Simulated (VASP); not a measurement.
OSZICAR of a VASP run on SrF₂ (fluorite):

OSZICAR:
```
...
RMM:   3    -0.177541721301E+00   -0.19567E-02   -0.33126E-03  1426   0.228E-01
RMM:   4    -0.177791931872E+00   -0.25021E-03   -0.49921E-04  1518   0.861E-02
RMM:   5    -0.177824946141E+00   -0.33014E-04   -0.95756E-05  1402   0.354E-02
RMM:   6    -0.177831726362E+00   -0.67802E-05   -0.14953E-05  1368   0.146E-02
RMM:   7    -0.177832769578E+00   -0.10432E-05   -0.66258E-06  1298   0.640E-03
RMM:   8    -0.177832959374E+00   -0.18980E-06   -0.96717E-07  1251   0.254E-03
RMM:   9    -0.177832994244E+00   -0.34869E-07    0.34174E-07  1264   0.122E-03
RMM:  10    -0.177833000350E+00   -0.61065E-08   -0.17064E-07  1200   0.447E-04
RMM:  11    -0.177833001160E+00   -0.80953E-09    0.14526E-07  1169   0.205E-04
RMM:  12    -0.177833001525E+00   -0.36511E-09   -0.27322E-08  1004   0.988E-05
 Linear response to external field (no local field effect), progress :
  Direction:   3
       N       E                     dE             d eps       ncg     rms          rms(c)
RMM:   1    -0.187387503178E+00   -0.18739E+00   -0.37846E-01  1229   0.280E+00
RMM:   2    -0.189739792581E+00   -0.23523E-02   -0.21452E-02  1231   0.608E-01
RMM:   3    -0.191249273862E+00   -0.15095E-02   -0.27026E-03  1340   0.188E-01
RMM:   4    -0.191459737665E+00   -0.21046E-03   -0.38518E-04  1391   0.671E-02
RMM:   5    -0.191487840769E+00   -0.28103E-04   -0.78888E-05  1277   0.280E-02
RMM:   6    -0.191493791273E+00   -0.59505E-05   -0.10650E-05  1147   0.112E-02
RMM:   7    -0.191494722496E+00   -0.93122E-06    0.10626E-06  1090   0.499E-03
RMM:   8    -0.191494907560E+00   -0.18506E-06   -0.67898E-07  1056   0.199E-03
RMM:   9    -0.191494932683E+00   -0.25123E-07   -0.73281E-07  1030   0.859E-04
RMM:  10    -0.191494937350E+00   -0.46669E-08   -0.10437E-07   983   0.355E-04
RMM:  11    -0.191494938121E+00   -0.77105E-09    0.64493E-08   912   0.166E-04
 Linear response to external field, progress :
  Direction:   1
       N       E                     dE             d eps       ncg     rms          rms(c)
RMM:   1    -0.180461032850E+00   -0.18046E+00   -0.35973E-01  2548   0.279E+00
RMM:   2    -0.182377844517E+00   -0.19168E-02   -0.25357E-02  2516   0.676E-01    0.944E-01
RMM:   3    -0.173944841376E+00    0.84330E-02   -0.12007E-02  2205   0.808E-01    0.595E-01
RMM:   4    -0.179099576634E+00   -0.51547E-02   -0.83475E-03  2270   0.701E-01    0.257E-01
RMM:   5    -0.183537221417E+00   -0.44376E-02   -0.17746E-03  2601   0.266E-01    0.304E-02
RMM:   6    -0.184009434794E+00   -0.47221E-03   -0.30298E-04  2785   0.798E-02    0.260E-02
RMM:   7    -0.184570046319E+00   -0.56061E-03   -0.40988E-05  2521   0.403E-02    0.109E-02
RMM:   8    -0.184547309299E+00    0.22737E-04   -0.11303E-05  2839   0.167E-02    0.102E-03
RMM:   9    -0.184552528365E+00   -0.52191E-05    0.61271E-07  2864   0.620E-03    0.411E-04
RMM:  10    -0.184555974236E+00   -0.34459E-05    0.22269E-07  3041   0.235E-03    0.503E-04
RMM:  11    -0.184556985404E+00   -0.10112E-05    0.27071E-07  2813   0.101E-03    0.165E-04
RMM:  12    -0.184557674566E+00   -0.68916E-06    0.17883E-07  2631   0.439E-04    0.309E-05
RMM:  13    -0.184557760749E+00   -0.86183E-07   -0.39670E-08  2291   0.194E-04    0.885E-06
 Linear response to external field, progress :
  Direction:   2
       N       E                     dE             d eps       ncg     rms          rms(c)
RMM:   1    -0.180511314791E+00   -0.18051E+00   -0.36023E-01  2557   0.279E+00
RMM:   2    -0.182398279150E+00   -0.18870E-02   -0.25370E-02  2531   0.684E-01    0.944E-01
RMM:   3    -0.173925791601E+00    0.84725E-02   -0.11952E-02  2214   0.809E-01    0.595E-01
RMM:   4    -0.179098912889E+00   -0.51731E-02   -0.83808E-03  2274   0.702E-01    0.257E-01
RMM:   5    -0.183528878629E+00   -0.44300E-02   -0.17931E-03  2619   0.268E-01    0.303E-02
RMM:   6    -0.184002833485E+00   -0.47395E-03   -0.31433E-04  2811   0.814E-02    0.264E-02
RMM:   7    -0.184561629386E+00   -0.55880E-03   -0.35128E-05  2539   0.405E-02    0.108E-02
RMM:   8    -0.184548068430E+00    0.13561E-04   -0.88572E-06  2870   0.168E-02    0.104E-03
RMM:   9    -0.184553310516E+00   -0.52421E-05   -0.64953E-06  2882   0.618E-03    0.350E-04
RMM:  10    -0.184556036502E+00   -0.27260E-05    0.76518E-07  3051   0.241E-03    0.488E-04
RMM:  11    -0.184556887612E+00   -0.85111E-06   -0.23666E-07  2828   0.105E-03    0.188E-04
RMM:  12    -0.184557580646E+00   -0.69303E-06   -0.12610E-08  2643   0.456E-04    0.521E-05
RMM:  13    -0.184557817089E+00   -0.23644E-06   -0.69271E-08  2345   0.205E-04    0.985E-06
 Linear response to external field, progress :
  Direction:   3
       N       E                     dE             d eps       ncg     rms          rms(c)
RMM:   1    -0.180511490607E+00   -0.18051E+00   -0.36023E-01  2557   0.279E+00
RMM:   2    -0.182398354638E+00   -0.18869E-02   -0.25369E-02  2531   0.684E-01    0.944E-01
RMM:   3    -0.173927110105E+00    0.84712E-02   -0.11962E-02  2214   0.809E-01    0.595E-01
RMM:   4    -0.179094755571E+00   -0.51676E-02   -0.83344E-03  2271   0.702E-01    0.257E-01
RMM:   5    -0.183529124839E+00   -0.44344E-02   -0.17987E-03  2617   0.268E-01    0.304E-02
RMM:   6    -0.184001011881E+00   -0.47189E-03   -0.30980E-04  2803   0.811E-02    0.264E-02
RMM:   7    -0.184564456494E+00   -0.56344E-03   -0.35183E-05  2542   0.407E-02    0.108E-02
RMM:   8    -0.184547682135E+00    0.16774E-04   -0.16259E-05  2871   0.169E-02    0.102E-03
RMM:   9    -0.184553058458E+00   -0.53763E-05   -0.69332E-06  2882   0.630E-03    0.375E-04
RMM:  10    -0.184556062209E+00   -0.30038E-05   -0.69070E-08  3055   0.241E-03    0.496E-04
RMM:  11    -0.184557011187E+00   -0.94898E-06   -0.53067E-07  2813   0.106E-03    0.166E-04
RMM:  12    -0.184557640308E+00   -0.62912E-06   -0.52154E-07  2653   0.450E-04    0.427E-05
RMM:  13    -0.184557848716E+00   -0.20841E-06   -0.31764E-08  2332   0.200E-04    0.894E-06
 Linear response DOF=           2
 Linear response progress:
  Degree of freedom:   1/  2
       N       E                     dE             d eps       ncg     rms          rms(c)
RMM:   1    -0.285563898312E+00   -0.28556E+00    0.33796E-01  2211   0.341E+00
RMM:   2    -0.289618656748E+00   -0.40548E-02   -0.33169E-02  2210   0.769E-01    0.471E-01
RMM:   3    -0.290180381640E+00   -0.56172E-03   -0.26591E-03  2515   0.275E-01    0.302E-01
RMM:   4    -0.290266215492E+00   -0.85834E-04   -0.58128E-04  2436   0.152E-01    0.484E-02
RMM:   5    -0.290543382633E+00   -0.27717E-03   -0.96374E-05  2713   0.440E-02    0.165E-02
RMM:   6    -0.290591303310E+00   -0.47921E-04   -0.12464E-05  2816   0.159E-02    0.745E-03
RMM:   7    -0.290560878332E+00    0.30425E-04   -0.24792E-06  2746   0.715E-03    0.180E-03
RMM:   8    -0.290560408228E+00    0.47010E-06    0.45040E-06  2780   0.314E-03    0.607E-04
RMM:   9    -0.290557495387E+00    0.29128E-05   -0.15862E-05  3042   0.135E-03    0.407E-04
RMM:  10    -0.290554666301E+00    0.28291E-05   -0.15215E-06  2813   0.616E-04    0.199E-04
RMM:  11    -0.290556708055E+00   -0.20418E-05    0.29974E-06  2893   0.320E-04    0.646E-05
RMM:  12    -0.290556280369E+00    0.42769E-06   -0.25999E-07  3000   0.127E-04    0.278E-05
RMM:  13    -0.290556044524E+00    0.23585E-06   -0.66467E-08  2996   0.546E-05    0.893E-06
RMM:  14    -0.290556006779E+00    0.37745E-07    0.13259E-09  2910   0.210E-05    0.312E-06
RMM:  15    -0.290555973746E+00    0.33033E-07    0.38229E-08  2663   0.994E-06    0.541E-07
RMM:  16    -0.290555974074E+00   -0.32780E-09    0.65418E-10  2155   0.422E-06    0.336E-07
 Linear response progress:
  Degree of freedom:   2/  2
       N       E                     dE             d eps       ncg     rms          rms(c)
RMM:   1    -0.536528241490E+00   -0.53653E+00    0.57928E-01  3964   0.495E+00
RMM:   2    -0.531295539063E+00    0.52327E-02   -0.92614E-03  3144   0.752E-01    0.291E-01
RMM:   3    -0.532698183799E+00   -0.14026E-02   -0.15827E-03  4013   0.219E-01    0.192E-01
RMM:   4    -0.534715957002E+00   -0.20178E-02   -0.45705E-04  3576   0.155E-01    0.124E-02
RMM:   5    -0.534490945556E+00    0.22501E-03   -0.19187E-04  4718   0.504E-02    0.116E-02
RMM:   6    -0.534481287145E+00    0.96584E-05   -0.26296E-05  4755   0.196E-02    0.713E-03
RMM:   7    -0.534482832590E+00   -0.15454E-05   -0.25095E-06  4433   0.843E-03    0.140E-03
RMM:   8    -0.534482270214E+00    0.56238E-06   -0.11722E-06  5192   0.347E-03    0.656E-04
RMM:   9    -0.534481732535E+00    0.53768E-06   -0.76803E-08  5131   0.132E-03    0.334E-04
RMM:  10    -0.534481533526E+00    0.19901E-06   -0.14733E-07  4851   0.639E-04    0.146E-04
RMM:  11    -0.534481565062E+00   -0.31537E-07   -0.12926E-07  5336   0.291E-04    0.232E-05
RMM:  12    -0.534481554248E+00    0.10815E-07    0.36824E-08  5289   0.121E-04    0.182E-05
RMM:  13    -0.534481533879E+00    0.20369E-07   -0.30128E-10  5153   0.513E-05    0.809E-06
RMM:  14    -0.534481533578E+00    0.30097E-09    0.41353E-10  5294   0.228E-05    0.746E-06
 Linear response finished
```

### Question
Which electronic solver shows in the log?

### Answer
The lines marked RMM are the linear-response (DFPT) cycles, which VASP labels so whatever ALGO is. They don't show the ground state's solver. The INCAR had ALGO = Normal, which is blocked Davidson for the ground state.

### Question
Did the linear-response cycles converge?

### Answer
Yes. The calculation finished, and each cycle shown ended well before the limit of NELM = 100 steps. The E column here belongs to the response and isn't the crystal's total energy. The run had EDIFF = 1E-8 (PBEsol GGA, plane waves, VASP's PBE PAW potentials (set 64)).

The compound is SrF2 in the fluorite structure. It was relaxed first.
